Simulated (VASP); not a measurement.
Write the native input for VASP 6.6.1 that does the following.

```yaml
Task: single point
Functional: LDA
Potentials_or_basis: VASP PAW LDA potentials, release 64 (Mg_sv, O, Fe_sv)
Cutoff: 520 eV
k_mesh: 1 × 2 × 2
Occupations: gaussian, width 0.01 eV
Spin: collinear spin, ferromagnetic start
Starting_moments: "[0.0, 0.0, 0.0, 0.0, 0.0, 0.0, 0.0, 0.0, 0.0, 0.0, 0.0, 0.0, 0.0, 0.0, 0.0, 4.0] μB"
Dipole_correction: no
Further_INCAR_settings: LREAL = Auto; ALGO = Normal; EDIFF = 1e-06; NBANDS = 85; ISYM = 0
```

The structure of Mg7FeO8 (a cell with a defect) lies in POSCAR:

```
Mg7FeO8
1.0
    8.5500000000      0.0000000000      0.0000000000
    0.0000000000      4.2750000000      0.0000000000
    0.0000000000      0.0000000000      4.2750000000
Mg O Fe
7 8 1
Direct
    0.0000000000      0.0000000000      0.0000000000
    0.5000000000      0.0000000000      0.0000000000
    0.5000000000      0.5000000000      0.5000000000
    0.2500000000      0.0000000000      0.5000000000
    0.7500000000      0.0000000000      0.5000000000
    0.2500000000      0.5000000000      0.0000000000
    0.7500000000      0.5000000000      0.0000000000
    0.2500000000      0.0000000000      0.0000000000
    0.7500000000      0.0000000000      0.0000000000
    0.2500000000      0.5000000000      0.5000000000
    0.7500000000      0.5000000000      0.5000000000
    0.0000000000      0.0000000000      0.5000000000
    0.5000000000      0.0000000000      0.5000000000
    0.0000000000      0.5000000000      0.0000000000
    0.5000000000      0.5000000000      0.0000000000
    0.0000000000      0.5000000000      0.5000000000
```

The input as run:

INCAR

```
  PREC = Accurate
  ENCUT = 520
  EDIFF = 1E-6
  ISMEAR = 0
  SIGMA = 0.01
  LREAL = Auto
  LASPH = True
  NELM = 200
  ALGO = Normal
  ISIF = 2
  LWAVE = False
  LCHARG = False
  ISPIN = 2
  MAGMOM = 0 0 0 0 0 0 0 0 0 0 0 0 0 0 0 4
  LORBIT = 11
  LMAXMIX = 4
  NBANDS = 85
  ISYM = 0
  GGA_COMPAT = False
```

KPOINTS

```
regular mesh
0
Gamma
  1 2 2
```

Potentials or basis: VASP PAW LDA potentials, release 64 (Mg_sv, O, Fe_sv).

The run is started by

```bash
$ cat potpaw_LDA.64/Mg_sv/POTCAR potpaw_LDA.64/O/POTCAR potpaw_LDA.64/Fe_sv/POTCAR > POTCAR
$ mpirun -np 1 vasp_std > vasp.out
```

Results of the run:

| Item | Value |
| --- | --- |
| Largest force | 0.608 eV/Å |
| Net moment | 3.50 μB per cell |
| Site moments | Mg -0.00, +0.00 (each value once); O +0.00, +0.05, +0.07, +0.01 (each value once); Fe +3.02 μB |
| Valence electrons inside the program's atomic spheres | Mg 8.11; O 5.04, 5.03, 5.00 (each value once); Fe 13.66 |

Caveat: the k points lie up to 0.73 Å⁻¹ apart.

It took 3.1 min on 1 thread of Intel(R) Xeon(R) Platinum 8259CL CPU @ 2.50GHz (Skylake/Cascade Lake), on a shared host, peak memory 0.25 GiB.
